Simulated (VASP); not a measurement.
# Ge3PbN: single point with PBE

Ge3PbN:

```
Ge Pb N
1.0
     4.06110    0.00000    0.00000
     0.00000    4.06110    0.00000
     0.00000    0.00000    4.06110
Ge Pb N
3 1 1
Direct
  0.00000 0.50000 0.50000
  0.50000 0.00000 0.50000
  0.50000 0.50000 0.00000
  0.50000 0.50000 0.50000
  0.00000 0.00000 0.00000
```

The cell comes from a database or a generator and needn't be the stable form of this composition.

| Property | Result |
| --- | --- |
| Program | VASP 6.6.1 |
| Task | single point |
| Functional | PBE |
| Potentials or basis | VASP PAW PBE potentials, release 64 (Ge_d, Pb_d, N) |
| Cutoff | 520 eV |
| k mesh | 4 × 4 × 4 |
| Occupations | gaussian, width 0.1 eV |
| Spin | no spin polarisation |

The pressure is 181.9 GPa and the band gap on the k mesh is none (metal or under the smearing width).

Levels at points of the mesh, in eV from the Fermi level:
```
           k point  band 28  band 29  band 30  band 31  band 32  band 33  band 34  band 35
(0.00, 0.00, 0.00)    -1.87    -1.87    -1.87    -0.26     0.79     0.79     0.79     3.89
(0.50, 0.00, 0.00)    -3.17    -3.17    -1.47     0.53     0.84     1.60     1.60     1.68
(0.50, 0.50, 0.00)    -2.70    -2.70    -2.17    -0.49    -0.49     1.62     1.62     6.18
(0.50, 0.50, 0.50)    -6.02     1.32     1.32     1.32     6.02     6.48     6.49     6.51
```

Run time: 25 s on 1 thread of Intel(R) Xeon(R) 6975P-C (Granite Rapids), on a shared host, peak memory 0.17 GiB.

Caveat: the k mesh is coarse (spacing up to 0.39 Å⁻¹), so the values aren't converged; the pressure on the cell as given is tens of GPa. The run has no spin-orbit coupling, so splittings on Pb are missing.
